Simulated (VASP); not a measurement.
Method: PBE GGA with D3 dispersion (zero damping), VASP's PBE PAW potentials (set 64) (plane waves; VASP).

VASP input:

File POSCAR:
```
K2S
1
    0.0000000000     3.7050000000     3.7050000000
    3.7050000000     0.0000000000     3.7050000000
    3.7050000000     3.7050000000     0.0000000000
K S
2 1
Direct
  0.2500000000   0.2500000000   0.2500000000
  0.7500000000   0.7500000000   0.7500000000
  0.0000000000   0.0000000000   0.0000000000
```

### INCAR
```
ALGO=Normal
EDIFF=1E-6
EDIFFG=-0.02
ENCUT=520
GGA=PE
IBRION=2
ISIF=3
ISMEAR=0
IVDW=11
LASPH=.TRUE.
LCHARG=.FALSE.
LREAL=.FALSE.
LWAVE=.FALSE.
NELM=100
NSW=60
PREC=Accurate
SIGMA=0.05
SYSTEM=K2S
```

File KPOINTS:
```
Automatic mesh
0
Gamma
5 5 5
0 0 0
```

POTCAR, in this order: K_sv S (PBE.64 set). Program: vasp_std.

What VASP printed:

File OSZICAR:
```
       N       E                     dE             d eps       ncg     rms          rms(c)
DAV:   1     0.158653417914E+03    0.15865E+03   -0.11258E+04   320   0.129E+03
DAV:   2     0.245380421643E+01   -0.15620E+03   -0.15506E+03   352   0.346E+02
DAV:   3    -0.105490783876E+02   -0.13003E+02   -0.12983E+02   592   0.798E+01
DAV:   4    -0.108489634934E+02   -0.29989E+00   -0.29978E+00   448   0.114E+01
DAV:   5    -0.108616840668E+02   -0.12721E-01   -0.12720E-01   520   0.143E+00    0.526E+00
DAV:   6    -0.948045879262E+01    0.13812E+01   -0.41990E+00   392   0.871E+00    0.466E+00
DAV:   7    -0.939977405769E+01    0.80685E-01   -0.11079E+00   400   0.387E+00    0.366E+00
DAV:   8    -0.941702104971E+01   -0.17247E-01   -0.22946E-01   376   0.211E+00    0.522E-01
DAV:   9    -0.941159599340E+01    0.54251E-02   -0.68038E-02   424   0.912E-01    0.488E-01
DAV:  10    -0.941671640451E+01   -0.51204E-02   -0.73844E-03   352   0.411E-01    0.150E-01
DAV:  11    -0.941710137049E+01   -0.38497E-03   -0.25524E-03   440   0.186E-01    0.453E-02
DAV:  12    -0.941735545033E+01   -0.25408E-03   -0.97840E-04   360   0.118E-01    0.614E-02
DAV:  13    -0.941734155530E+01    0.13895E-04   -0.10718E-04   448   0.348E-02    0.157E-02
DAV:  14    -0.941734154483E+01    0.10473E-07   -0.52307E-06   296   0.903E-03
   1 F= -.99518955E+01 E0= -.99518955E+01  d E =-.995190E+01
       N       E                     dE             d eps       ncg     rms          rms(c)
DAV:   1    -0.941986547671E+01   -0.25239E-02   -0.11043E-01   416   0.322E+00    0.460E-01
DAV:   2    -0.941652915592E+01    0.33363E-02   -0.10709E-02   496   0.891E-01    0.184E-01
DAV:   3    -0.941553950467E+01    0.98965E-03   -0.29911E-03   592   0.438E-01    0.145E-01
DAV:   4    -0.941558240336E+01   -0.42899E-04   -0.13427E-04   552   0.592E-02    0.711E-02
DAV:   5    -0.941561234668E+01   -0.29943E-04   -0.16389E-04   592   0.659E-02    0.147E-02
DAV:   6    -0.941561216992E+01    0.17676E-06   -0.23457E-06   344   0.125E-02
   2 F= -.99523394E+01 E0= -.99523394E+01  d E =-.443896E-03
```

OUTCAR:
```
------------------------ aborting loop because EDIFF is reached ----------------------------------------
 Edisp (eV)   -0.53673
  FORCE on cell =-STRESS in cart. coord.  units (eV):
  Direction    XX          YY          ZZ          XY          YZ          ZX
  --------------------------------------------------------------------------------------
  Total      -0.04397    -0.04397    -0.04397    -0.00000    -0.00000     0.00000
  in kB      -0.69641    -0.69641    -0.69641    -0.00000    -0.00000     0.00000
  external pressure =       -0.70 kB  Pullay stress =        0.00 kB
  volume of cell :      101.16
      direct lattice vectors                 reciprocal lattice vectors
     0.000000000  3.698257669  3.698257669    -0.135198800  0.135198800  0.135198800
     3.698257669  0.000000000  3.698257669     0.135198800 -0.135198800  0.135198800
     3.698257669  3.698257669 -0.000000000     0.135198800  0.135198800 -0.135198800
  FREE ENERGIE OF THE ION-ELECTRON SYSTEM (eV)
  ---------------------------------------------------
  free  energy   TOTEN  =        -9.9523394452 eV

  energy  without entropy=       -9.9523394452  energy(sigma->0) =       -9.95233945

 reached required accuracy - stopping structural energy minimisation
```
(Selected blocks of OUTCAR.)

**CONTCAR**
```
K2S
   1.00000000000000
     0.0000000000000000    3.6982576693250664    3.6982576693250664
     3.6982576693250664    0.0000000000000000    3.6982576693250664
     3.6982576693250664    3.6982576693250664   -0.0000000000000000
  K               S
     2     1
Direct
     0.2500000000000000    0.2500000000000000    0.2500000000000000
     0.7500000000000000    0.7500000000000000    0.7500000000000000
     0.0000000000000000    0.0000000000000000    1.0000000000000000
```

The compound is K2S in the antifluorite structure. This run relaxes it. Symmetry was kept, so distortions that lower it aren't found. The start is the result of an earlier pass.
